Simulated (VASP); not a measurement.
All values below come from PBE GGA, VASP's PBE PAW potentials (set 64) (plane waves; VASP).

Input for VASP

### INCAR
```
! general
SYSTEM  = Ni16F
PREC    = Normal
ENCUT   = 400
LREAL   = F
LASPH   = T

! electronic loop
EDIFF   = 1E-6
NELM    = 100
NELMIN  = 4
ALGO    = Normal
LMAXMIX = 4

! smearing
ISMEAR  = 1
SIGMA   = 0.1

! functional
GGA     = PE

! spin
ISPIN   = 2
MAGMOM  = 16*0.8 0.0

! output
LWAVE   = F
LCHARG  = F
LORBIT  = 11
LVHAR   = T

! other
LDIPOL  = T
IDIPOL  = 3
DIPOL   = 0.5 0.5 0.5
```

**POSCAR**
```
Ni16F
1
    4.9722995746     0.0000000000     0.0000000000
    0.0000000000     4.9722995746     0.0000000000
    0.0000000000     0.0000000000    19.2577982219
Ni F
16 1
Direct
  0.2500000000   0.2501118313   0.3636792124
  0.7500000000   0.2505321694   0.3636939621
  0.2500000000   0.7498881687   0.3636792124
  0.7500000000   0.7494678306   0.3636939621
  0.9996493952   0.0000000000   0.4537799358
  0.5003506048   0.0000000000   0.4537799358
  0.0003265781   0.5000000000   0.4534699744
  0.4996734219   0.5000000000   0.4534699744
  0.2500000000   0.2515169230   0.5458412015
  0.7500000000   0.2498964661   0.5463670080
  0.2500000000   0.7484830770   0.5458412015
  0.7500000000   0.7501035339   0.5463670080
  0.9906125914   0.0000000000   0.6355426709
  0.5093874086   0.0000000000   0.6355426709
  0.9983677594   0.5000000000   0.6356630124
  0.5016322406   0.5000000000   0.6356630124
  0.2500000000   0.0000000000   0.7112650452
```

### KPOINTS
```
Automatic mesh
0
Gamma
5 5 1
0 0 0
```

POTCAR, in this order: Ni F (PBE.64 set). Program: vasp_std. Read from the step before: WAVECAR.

Output of the run:

### OSZICAR
```
       N       E                     dE             d eps       ncg     rms          rms(c)
DAV:   1    -0.855080165076E+02   -0.85508E+02   -0.96608E-04  5864   0.376E-01    0.422E-01
DAV:   2    -0.857262740978E+02   -0.21826E+00   -0.47086E-01  4992   0.839E+00    0.954E+00
DAV:   3    -0.855035486053E+02    0.22273E+00   -0.53865E-01  4626   0.751E+00    0.448E-01
DAV:   4    -0.855073957752E+02   -0.38472E-02   -0.32594E-03  4822   0.904E-01    0.335E-01
DAV:   5    -0.855075752971E+02   -0.17952E-03   -0.13661E-03  4164   0.545E-01    0.245E-01
DAV:   6    -0.855074652739E+02    0.11002E-03   -0.50357E-04  4020   0.335E-01    0.547E-02
DAV:   7    -0.855074864034E+02   -0.21130E-04   -0.77543E-05  4224   0.100E-01    0.495E-02
DAV:   8    -0.855074808158E+02    0.55877E-05   -0.28285E-05  4064   0.812E-02    0.154E-02
DAV:   9    -0.855074837980E+02   -0.29822E-05   -0.66461E-06  3520   0.349E-02    0.251E-02
DAV:  10    -0.855074838682E+02   -0.70220E-07   -0.38664E-06  2578   0.296E-02
   1 F= -.85507484E+02 E0= -.85510281E+02  d E =0.839289E-02  mag=    11.4689
```

**OUTCAR**
```
------------------------ aborting loop because EDIFF is reached ----------------------------------------
  FORCE on cell =-STRESS in cart. coord.  units (eV):
  Direction    XX          YY          ZZ          XY          YZ          ZX
  --------------------------------------------------------------------------------------
  Total       -7.5197208     -6.5999186     -3.2263024      0.0000000      0.0000000      0.0000000
  in kB      -25.3041117    -22.2089466    -10.8566154      0.0000000      0.0000000      0.0000000
  external PRESSURE =     -19.4565579 kB  Pullay stress =       0.0000000 kB
  volume of cell :      476.13
      direct lattice vectors                 reciprocal lattice vectors
     4.972299575  0.000000000  0.000000000     0.201114190  0.000000000  0.000000000
     0.000000000  4.972299575  0.000000000     0.000000000  0.201114190  0.000000000
     0.000000000  0.000000000 19.257798222     0.000000000  0.000000000  0.051927016
 POSITION                                       TOTAL-FORCE (eV/Angst)
 -----------------------------------------------------------------------------------
      1.24307      1.24363      7.00366         0.000000     -0.008166      0.164819
      3.72922      1.24572      7.00394         0.000000      0.030646      0.173547
      1.24307      3.72867      7.00366         0.000000      0.008166      0.164819
      3.72922      3.72658      7.00394         0.000000     -0.030646      0.173547
      4.97056      0.00000      8.73880        -0.024945      0.000000     -0.088159
      2.48789      0.00000      8.73880         0.024945      0.000000     -0.088159
      0.00162      2.48615      8.73283        -0.005379      0.000000     -0.192900
      2.48453      2.48615      8.73283         0.005379      0.000000     -0.192900
      1.24307      1.25062     10.51170         0.000000      0.024029     -0.002913
      3.72922      1.24256     10.52183         0.000000      0.072716     -0.052208
      1.24307      3.72168     10.51170         0.000000     -0.024029     -0.002913
      3.72922      3.72974     10.52183         0.000000     -0.072716     -0.052208
      4.92562      0.00000     12.23915         0.175071      0.000000      0.345811
      2.53283      0.00000     12.23915        -0.175071      0.000000      0.345811
      4.96418      2.48615     12.24147        -0.070607      0.000000     -0.357974
      2.49427      2.48615     12.24147         0.070607      0.000000     -0.357974
      1.24307      0.00000     13.69740         0.000000      0.000000      0.019955
 -----------------------------------------------------------------------------------
    total drift:                                0.000000      0.000000     -0.034706
  FREE ENERGIE OF THE ION-ELECTRON SYSTEM (eV)
  ---------------------------------------------------
  free  energy   TOTEN  =       -85.5074838682 eV

  energy  without entropy=      -85.5158767564  energy(sigma->0) =      -85.51028150

 total charge

# of ion       s       p       d       tot
------------------------------------------
    1        0.474   0.344   8.317   9.136
    2        0.475   0.344   8.317   9.137
    3        0.474   0.344   8.317   9.136
    4        0.475   0.344   8.317   9.137
    5        0.496   0.498   8.306   9.300
    6        0.496   0.498   8.306   9.300
    7        0.497   0.500   8.306   9.304
    8        0.497   0.500   8.306   9.304
    9        0.496   0.496   8.308   9.300
   10        0.500   0.514   8.304   9.318
   11        0.496   0.496   8.308   9.300
   12        0.500   0.514   8.304   9.318
   13        0.464   0.421   8.307   9.193
   14        0.464   0.421   8.307   9.193
   15        0.472   0.331   8.339   9.142
   16        0.472   0.331   8.339   9.142
   17        1.777   4.310   0.000   6.087
--------------------------------------------------
tot          9.527  11.208 133.009 153.744

 magnetization (x)

# of ion       s       p       d       tot
------------------------------------------
    1       -0.003  -0.019   0.771   0.749
    2       -0.002  -0.018   0.764   0.744
    3       -0.003  -0.019   0.771   0.749
    4       -0.002  -0.018   0.764   0.744
    5       -0.007  -0.025   0.723   0.691
    6       -0.007  -0.025   0.723   0.691
    7       -0.006  -0.025   0.730   0.699
    8       -0.006  -0.025   0.730   0.699
    9       -0.006  -0.027   0.745   0.712
   10       -0.007  -0.023   0.724   0.693
   11       -0.006  -0.027   0.745   0.712
   12       -0.007  -0.023   0.724   0.693
   13       -0.007  -0.016   0.797   0.774
   14       -0.007  -0.016   0.797   0.774
   15       -0.003  -0.019   0.784   0.761
   16       -0.003  -0.019   0.784   0.761
   17        0.002   0.062   0.000   0.063
--------------------------------------------------
tot         -0.081  -0.284  12.076  11.711
```
(Selected blocks of OUTCAR.)

This is a single-point run with the atoms held fixed: the electronic loop converged, but forces of up to 0.39 eV/Å remain, so the geometry is not relaxed.  At this cut-off the stress carries a Pulay error, which pulls relaxed volumes low. The moments were started parallel, and other spin orders were not tried in this run.

The cell is a thin slab with vacuum, built from Ni (fcc): (100) face, F adsorbed.
